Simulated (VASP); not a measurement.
Method: PBEsol GGA, VASP's PBE PAW potentials (set 64) (plane waves; VASP).

VASP input:

KPOINTS:
```
k-points along high-symmetry lines
15
Line-mode
Reciprocal
  0.000000   0.000000   0.000000 ! GAMMA
  0.500000   0.000000   0.500000 ! X

  0.500000   0.000000   0.500000 ! X
  0.625000   0.250000   0.625000 ! U

  0.375000   0.375000   0.750000 ! K
  0.000000   0.000000   0.000000 ! GAMMA

  0.000000   0.000000   0.000000 ! GAMMA
  0.500000   0.500000   0.500000 ! L

  0.500000   0.500000   0.500000 ! L
  0.500000   0.250000   0.750000 ! W

  0.500000   0.250000   0.750000 ! W
  0.500000   0.000000   0.500000 ! X
```

### INCAR
```
# general
SYSTEM = F
PREC   = Accurate
ENCUT  = 520
LREAL  = .FALSE.
LASPH  = .TRUE.
ICHARG = 11

# electronic loop
EDIFF  = 1E-7
NELM   = 100
ALGO   = Normal

# smearing
ISMEAR = 0
SIGMA  = 0.05

# functional
GGA    = PS

# output
LWAVE  = .FALSE.
LCHARG = .FALSE.
LORBIT = 11
```

File POSCAR:
```
F
1
   -0.0000000000     1.6542357691     1.6542357691
    1.6542357691    -0.0000000000     1.6542357691
    1.6542357691     1.6542357691    -0.0000000000
F
1
Direct
  0.0000000000   0.0000000000   0.0000000000
```

POTCAR, in this order: F (PBE.64 set). Program: vasp_std. Read from the step before: CHGCAR.

What VASP printed:

File OSZICAR:
```
       N       E                     dE             d eps       ncg     rms          rms(c)
DAV:   1     0.107514571958E+02    0.10751E+02   -0.39839E+03  1421   0.872E+02
DAV:   2    -0.475698829336E+00   -0.11227E+02   -0.10987E+02  1470   0.120E+02
DAV:   3    -0.504030188463E+00   -0.28331E-01   -0.28291E-01  1519   0.691E+00
DAV:   4    -0.504046559010E+00   -0.16371E-04   -0.16371E-04  1463   0.168E-01
DAV:   5    -0.504046579177E+00   -0.20167E-07   -0.19971E-07  1631   0.500E-03
DAV:   6    -0.504046579392E+00   -0.21487E-09   -0.27456E-10  1393   0.148E-04
   1 F= -.50404658E+00 E0= -.50274858E+00  d E =-.259600E-02
```

File OUTCAR:
```
 val. band max:       -2.1836823972   @ k =   0.2857   0.2857   0.2857

 cond. band min:      -2.1801308981   @ k =   0.0714   0.0714   0.0714



 k-point     1 :       0.0000    0.0000    0.0000
  band No.  band energies     occupation
      1     -24.8247      2.00000
      2      -1.8823      0.00000
      3      -1.8823      0.00000
      4      -1.8823      0.00000
      5      12.0073      0.00000
      6      33.8166      0.00000
      7      33.8166      0.00000

 k-point     2 :       0.0357    0.0000    0.0357
  band No.  band energies     occupation
      1     -24.7955      2.00000
      2      -1.9590      0.00000
      3      -1.9031      0.00000
      4      -1.9031      0.00000
      5      12.1105      0.00000
      6      33.0934      0.00000
      7      33.8023      0.00000

 k-point     3 :       0.0714    0.0000    0.0714
  band No.  band energies     occupation
      1     -24.7088      2.00000
      2      -2.1798      0.92753
      3      -1.9644      0.00000
      4      -1.9644      0.00000
      5      12.4090      0.00000
      6      31.7102      0.00000
      7      33.7684      0.00000

 k-point     4 :       0.1071    0.0000    0.1071
  band No.  band energies     occupation
      1     -24.5677      2.00000
      2      -2.5207      2.00000
      3      -2.0625      0.00065
      4      -2.0625      0.00065
      5      12.8722      0.00000
      6      30.2549      0.00000
      7      33.7370      0.00000

 k-point     5 :       0.1429    0.0000    0.1429
  band No.  band energies     occupation
      1     -24.3750      2.00000
      2      -2.9493      2.00000
      3      -2.1915      1.18914
      4      -2.1915      1.18912
      5      13.4602      0.00000
      6      28.8679      0.00000
      7      33.7370      0.00000

 k-point     6 :       0.1786    0.0000    0.1786
  band No.  band energies     occupation
      1     -24.1397      2.00000
      2      -3.4330      2.00000
...
```

The density is held fixed in this step, so its total energy and stress have no physical meaning. The occupations, and the band edges printed from them, come from filling the k-points of the path alone, not a uniform mesh. They show no gap: bands are partly filled, and this is a metal. The run has no spin polarisation, so a magnetic state was not tried here.

The structure was generated: F was put into the fcc type (Fm-3m), which need not be its known phase. It was relaxed first, which changed the volume by -10 %.
